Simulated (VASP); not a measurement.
**Ga2PN: relaxation of cell and atoms with r2SCAN**

The system is Ga2PN.

```
Ga N P
1.0
     0.00000   -2.48966   -2.48966
    -2.48966    0.00000   -2.48966
     2.48966    2.48966   -4.97931
Ga N P
2 1 1
Direct
  0.50000 0.50000 0.50000
  0.00000 0.00000 0.00000
  0.87500 0.87500 0.37500
  0.37500 0.37500 0.87500
```

The cell comes from a database or a generator and needn't be the stable form of this composition.

| Quantity | Value |
| --- | --- |
| Program | VASP 6.6.1 |
| Task | relaxation of cell and atoms |
| Functional | r2SCAN |
| Potentials or basis | VASP PAW PBE potentials, release 64 (Ga_d, N, P) |
| Cutoff | 600 eV |
| k mesh | 8 × 8 × 8 |
| Occupations | gaussian, width 0.02 eV |
| Spin | no spin polarisation |
| Further INCAR settings | ALGO = Normal; EDIFF = 1e-06; IBRION = 2; EDIFFG = -0.005; NSW = 40; ISIF = 3 |

```
Relaxed volume                         : 15.65 Å³/atom
Relaxed cell                           : a = 3.525 Å, b = 3.525 Å, c = 6.165 Å, α = 73.39°, β = 73.39°, γ = 60.00°
Space group after relaxing (to 0.05 Å) : R3m (No. 160)
Energy gained by relaxing              : 196.0 meV/atom
Ionic steps                            : 17
Pressure after relaxing                : 0.0 GPa
Largest force after relaxing           : 0.003 eV/Å
Band gap on the k mesh                 : none (metal or under the smearing width)
```

Forces in eV/Å, atoms in the order of the input:
```
Ga  -0.001 -0.001  0.001
Ga  -0.002 -0.002  0.002
N    0.001  0.001 -0.001
P    0.001  0.001 -0.001
```

The path:
| step | energy change (eV) | largest force (eV/Å) | pressure (GPa) | volume (Å³) |
| --- | --- | --- | --- | --- |
| 1 | 0.0000 | 4.0187 | 6.06 | 61.73 |
| 2 | -0.6637 | 0.4211 | -6.73 | 67.09 |
| 3 | -0.6797 | 0.9329 | -5.56 | 66.31 |
| 4 | -0.7491 | 0.7665 | 2.15 | 61.86 |
| 5 | -0.7687 | 0.3234 | -0.49 | 63.19 |
| 6 | -0.7821 | 0.1871 | 0.20 | 62.56 |
| 7 | -0.7824 | 0.1686 | 0.32 | 62.48 |
| 8 | -0.7839 | 0.0655 | -0.10 | 62.64 |
| 9 | -0.7840 | 0.0457 | -0.02 | 62.61 |
| 10 | -0.7840 | 0.0435 | -0.02 | 62.62 |
| 11 | -0.7841 | 0.0112 | -0.01 | 62.61 |
| 12 | -0.7841 | 0.0058 | 0.02 | 62.60 |
| 13 | -0.7841 | 0.0067 | 0.01 | 62.60 |
| 14 | -0.7841 | 0.0079 | 0.02 | 62.60 |
| 15 | -0.7841 | 0.0059 | 0.00 | 62.60 |
| 16 | -0.7841 | 0.0058 | 0.00 | 62.60 |
| 17 | -0.7841 | 0.0032 | -0.02 | 62.61 |

Final structure:
```cif
data_structure
_symmetry_space_group_name_H-M 'P 1'
_symmetry_Int_Tables_number 1
_cell_length_a 3.5246
_cell_length_b 3.5246
_cell_length_c 6.1648
_cell_angle_alpha 73.389
_cell_angle_beta 73.389
_cell_angle_gamma 60.000
_cell_volume 62.61
loop_
_atom_site_label
_atom_site_type_symbol
_atom_site_fract_x
_atom_site_fract_y
_atom_site_fract_z
_atom_site_occupancy
Ga1 Ga 0.51027 0.51027 0.46918 1
Ga2 Ga 0.98784 0.98784 0.03647 1
N1 N 0.87568 0.87568 0.37295 1
P1 P 0.37620 0.37620 0.87139 1
```

Levels at points of the mesh, in eV from the Fermi level:
| k point | band 15 | band 16 | band 17 | band 18 | band 19 | band 20 | band 21 | band 22 |
| --- | --- | --- | --- | --- | --- | --- | --- | --- |
| (0.00, 0.00, 0.00) | -2.92 | -1.59 | -0.88 | 0.02 | 0.02 | 4.37 | 5.26 | 5.26 |
| (0.50, 0.00, 0.00) | -4.61 | -4.34 | -3.94 | -2.06 | 2.30 | 3.27 | 3.63 | 5.20 |
| (0.50, 0.50, 0.00) | -4.16 | -4.01 | -2.25 | -1.63 | 0.75 | 2.49 | 2.61 | 5.84 |
| (0.00, 0.00, 0.50) | -2.87 | -2.87 | -0.16 | -0.16 | 0.86 | 3.82 | 4.90 | 5.55 |

Wall time 28 min on 1 thread of Intel(R) Xeon(R) 6975P-C (Granite Rapids) (shared host), peak memory 0.29 GiB.

Caveat: the PAW data sets were made with another functional, which shifts forces and pressure a little.
